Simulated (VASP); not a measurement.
## A slab model of the (0 0 1) face of Ti3Ga

Aim: model the (0 0 1) face of Ti3Ga by a slab and find how far its highest filled level lies below the vacuum. The start is a computed cell from the Materials Project.

Method: PBEsol; plane waves and PAW (Ga, Ti), in the first sound run; inputs show where later runs differ, in VASP 6.6.1.

## Step 1: The structure

Symmetry: I4/mmm, No. 139, tetragonal system. Conventional cell: a = 3.904 Å, b = 3.904 Å, c = 8.527 Å, α = 90.00°, β = 90.00°, γ = 90.00°. Nearest to Ga lie 12 Ti at 2.76 to 2.89 Å. Nearest to Ti lie 4 Ga at 2.76 Å and 8 Ti at 2.89 Å. Nearest to Ti lie 8 Ti at 2.76 to 2.89 Å and 4 Ga at 2.89 Å. Farther neighbours are not listed.

## Step 2: The bulk reference

The surface energy counts from the bulk crystal, run with the slab's cutoff and functional on a dense mesh.

File INCAR:

```
SYSTEM = Ti3Ga
PREC = Normal
ENCUT = 300
EDIFF = 1E-05
NELM = 120
ISMEAR = 1
SIGMA = 0.2
LREAL = .FALSE.
ALGO = Fast
GGA = PS
NBANDS = 13
LORBIT = 11
LWAVE = .FALSE.
LCHARG = .FALSE.
KPAR = 2
```

File POSCAR:

```
Ti3Ga
1.0
   -1.9519883100      1.9519883100      4.2636477300
    1.9519883100     -1.9519883100      4.2636477300
    1.9519883100      1.9519883100     -4.2636477300
Ga Ti
1 3
Direct
    0.0000000000      0.0000000000      0.0000000000
    0.5000000000      0.5000000000      0.0000000000
    0.2500000000      0.7500000000      0.5000000000
    0.7500000000      0.2500000000      0.5000000000
```

File KPOINTS:

```
Automatic mesh
0
Gamma
12 12 12
0 0 0
```

The projector-augmented-wave data sets are Ga and Ti (PBE family, release 64).

The run is started by

```console
$ mpirun -np 2 vasp_std
```

What it wrote:

```text
[banner, memory and clock lines left out]
running    2 mpi-ranks, on    1 nodes
 distrk:  each k-point on    1 cores,    2 groups
 distr:  one band on    1 cores,    1 groups

 POSCAR found type information on POSCAR GaTi
 POSCAR found :  2 types and       4 ions
|                                                                             |
|               ----> ADVICE to this user running VASP <----                  |
|                                                                             |
|     You enforced a specific xc type in the INCAR file but a different       |
|     [... a line on the potential file left out ...]
|     I HOPE YOU KNOW WHAT YOU ARE DOING!                                     |
|                                                                             |

 LDA part: xc-table for (Slater+PW92), standard interpolation
 POSCAR, INCAR and KPOINTS ok, starting setup
 FFT: planning ... GRIDC
 FFT: planning ... GRID_SOFT
 FFT: planning ... GRID
 WAVECAR not read
 entering main loop
       N       E                     dE             d eps       ncg     rms          rms(c)
DAV:   1     0.286196492471E+02    0.28620E+02   -0.37260E+03  4238   0.658E+02
DAV:   2    -0.285235712688E+02   -0.57143E+02   -0.52985E+02  4251   0.156E+02
DAV:   3    -0.333244735158E+02   -0.48009E+01   -0.43650E+01  6573   0.425E+01
DAV:   4    -0.334569842891E+02   -0.13251E+00   -0.13161E+00  5571   0.719E+00
DAV:   5    -0.334593697533E+02   -0.23855E-02   -0.23833E-02  5875   0.792E-01    0.210E+01
RMM:   6    -0.296371928563E+02    0.38222E+01   -0.10708E+01  4245   0.293E+01    0.491E+00
RMM:   7    -0.295984236446E+02    0.38769E-01   -0.44277E+00  4327   0.104E+01    0.147E+00
RMM:   8    -0.295616385317E+02    0.36785E-01   -0.64858E-01  4517   0.758E+00    0.183E+00
RMM:   9    -0.295319959655E+02    0.29643E-01   -0.14734E-01  4734   0.253E+00    0.139E+00
RMM:  10    -0.295231544651E+02    0.88415E-02   -0.89358E-02  4980   0.192E+00    0.592E-01
RMM:  11    -0.295205964070E+02    0.25581E-02   -0.31779E-02  4447   0.175E+00    0.290E-01
RMM:  12    -0.295211948948E+02   -0.59849E-03   -0.72991E-03  5607   0.475E-01    0.664E-02
RMM:  13    -0.295212096688E+02   -0.14774E-04   -0.12449E-03  5049   0.285E-01    0.370E-02
RMM:  14    -0.295212409300E+02   -0.31261E-04   -0.36405E-04  5604   0.125E-01    0.215E-02
RMM:  15    -0.295212448121E+02   -0.38821E-05   -0.72077E-05  4723   0.459E-02
   1 F= -.29521245E+02 E0= -.29522631E+02  d E =0.415993E-02
```

The job ended after 73 s (2 MPI ranks of AMD EPYC 7R43, shared host; peak memory 0.29 GiB).

Lines that name or quote the potential files are left out of all logs, and their timing lines are given in words.

OUTCAR, selected parts (step 2):

```text
ion  position               nearest neighbor table
   1  0.000  0.000  0.000-   2 2.76   2 2.76   2 2.76   2 2.76   4 2.89   3 2.89   4 2.89   3 2.89
                             4 2.89   4 2.89   3 2.89   3 2.89
   2  0.500  0.500  0.000-   1 2.76   1 2.76   1 2.76   1 2.76   4 2.89   3 2.89   4 2.89   4 2.89
                             3 2.89   3 2.89   4 2.89   3 2.89
   3  0.250  0.750  0.500-   4 2.76   4 2.76   4 2.76   4 2.76   2 2.89   1 2.89   2 2.89   2 2.89
                             1 2.89   1 2.89   2 2.89   1 2.89
   4  0.750  0.250  0.500-   3 2.76   3 2.76   3 2.76   3 2.76   2 2.89   1 2.89   2 2.89   1 2.89
                             2 2.89   2 2.89   1 2.89   1 2.89

  LATTYP: Found a body centered tetragonal cell.
 ALAT       =     3.9039766200
 C/A-ratio  =     2.1842588443

 Subroutine GETGRP returns: Found 16 space group operations
 (whereof 16 operations were pure point group operations)

The static configuration has the point symmetry D_4h.

 Found    163 irreducible k-points:

   k-points           NKPTS =    163   k-points in BZ     NKDIM =    163   number of bands    NBANDS=     13

   dimension x,y,z NGX =    24 NGY =   24 NGZ =   24
   dimension x,y,z NGXF=    48 NGYF=   48 NGZF=   48

   ENCUT  =  300.0 eV  22.05 Ry    4.70 a.u.   7.17  7.17  7.17*2*pi/ulx,y,z

   NELECT =      15.0000    total number of electrons

 k-points in reciprocal lattice and weights: Automatic mesh
   0.00000000  0.00000000  0.00000000       0.001
   0.08333333 -0.00000000  0.00000000       0.005
   0.16666667 -0.00000000  0.00000000       0.005
   0.25000000 -0.00000000  0.00000000       0.005
   0.33333333 -0.00000000  0.00000000       0.005
   0.41666667 -0.00000000  0.00000000       0.005
   0.50000000 -0.00000000  0.00000000       0.002
   0.08333333  0.08333333 -0.00000000       0.005
   0.16666667  0.08333333  0.00000000       0.009
[...]
-0.41666667 -0.41666667  0.41666667       0.001
   0.50000000  0.50000000  0.50000000       0.001

 average (electrostatic) potential at core
       1 -13.1143       2 -26.1735       3 -26.0583       4 -26.0583

 E-fermi :   3.1356

 k-point     1 :       0.0000    0.0000    0.0000
  band No.  band energies     occupation
    ...
      3       0.8191      2.00000
      4       1.9815      2.00000
      5       1.9815      2.00000
      6       2.1013      2.00000
      7       2.7755      2.02883
      8       3.5590     -0.01077
      9       3.5590     -0.01077
     10       3.5884     -0.00623
     11       4.7515     -0.00000
     12       4.9689     -0.00000
    ...

 k-point     2 :       0.0833   -0.0000    0.0000
  band No.  band energies     occupation
    ...
      3       0.9742      2.00000
      4       1.7882      2.00000
      5       1.8789      2.00000
      6       2.2418      2.00000
      7       2.8102      2.04363
      8       3.3576     -0.06620
      9       3.5516     -0.01226
     10       3.6437     -0.00193
     11       4.7421     -0.00000
     12       5.0223     -0.00000
    ...

 k-point     3 :       0.1667   -0.0000    0.0000
  band No.  band energies     occupation
    ...
      4       1.3447      2.00000
      5       1.7808      2.00000
      6       2.4437      2.00001
      7       2.7265      2.01376
      8       3.1698      0.71573
      9       3.5371     -0.01561
     10       3.6486     -0.00173
     11       4.6994     -0.00000
     12       5.1135     -0.00000
     13       5.3665     -0.00000

  Total       -1.7070537     -1.7070537     -1.7968308      0.0000000     -0.0000000     -0.0000000
  in kB      -42.0883624    -42.0883624    -44.3018678      0.0000000     -0.0000000     -0.0000000
  external PRESSURE =     -42.8261975 kB  Pullay stress =       0.0000000 kB

  energy-cutoff  :      300.00
  volume of cell :       64.98
      direct lattice vectors                 reciprocal lattice vectors
    -1.951988310  1.951988310  4.263647730     0.000000000  0.256149075  0.117270476
     1.951988310 -1.951988310  4.263647730     0.256149075  0.000000000  0.117270476
     1.951988310  1.951988310 -4.263647730     0.256149075  0.256149075  0.000000000

 POSITION                                       TOTAL-FORCE (eV/Angst)
 -----------------------------------------------------------------------------------
      0.00000      0.00000      0.00000         0.000000      0.000000      0.000000
      0.00000      0.00000      4.26365         0.000000      0.000000      0.000000
      1.95199      0.00000      2.13182        -0.000000     -0.000000     -0.000000
      0.00000      1.95199      2.13182         0.000000     -0.000000     -0.000000
 -----------------------------------------------------------------------------------
    total drift:                               -0.000000      0.000000     -0.000000

  FREE ENERGIE OF THE ION-ELECTRON SYSTEM (eV)
  ---------------------------------------------------
  free  energy   TOTEN  =       -29.5212448121 eV

  energy  without entropy=      -29.5254047424  energy(sigma->0) =      -29.52263146

 total charge
# of ion       s       p       d       tot
------------------------------------------
    1        1.125   1.369   0.095   2.589
    2        0.500   0.611   2.437   3.548
    3        0.515   0.573   2.467   3.555
    4        0.515   0.573   2.467   3.555
--------------------------------------------------
tot          2.655   3.127   7.466  13.248

[... 3 further parts left out ...]
```

This run has no spin polarisation. Its electron count is odd, so without a moment it is a metal by construction. The PAW data sets were made with PBE, which is usual practice but a small mismatch for other functionals. The data sets Ga and Ti keep the semicore shell frozen, which is cheaper and a little less accurate.

Numbers from this step:

```yaml
electronic_cycles: 15
electrons: 15
free_energy_toten: -29.52 eV
energy_at_zero_smearing: -29.52 eV
fermi_energy: 3.136 eV
labelled_metallic_from_the_levels_on_this_mesh: yes
```

Energy at zero smearing: -29.52263 eV.

[end of part 1 of 4]

[Lines on the potential files, build, host, timing and source positions are cut from VASP's logs without a mark.]

[Logs are printed without paths, hosts, clocks, repeated set-up lines and the standing remarks that a program may print on its own settings, such as how far it seeks lower states.]

[Hosts, paths, dates, database ids (printed as entryN), source tags and the programs' standing remarks are cut or masked in the printed files.]

[In band tables of VASP the shares of atoms and orbitals are scaled to a sum of 1 inside the atoms' spheres.]

[Runs that stopped without an error message from VASP are left out.]
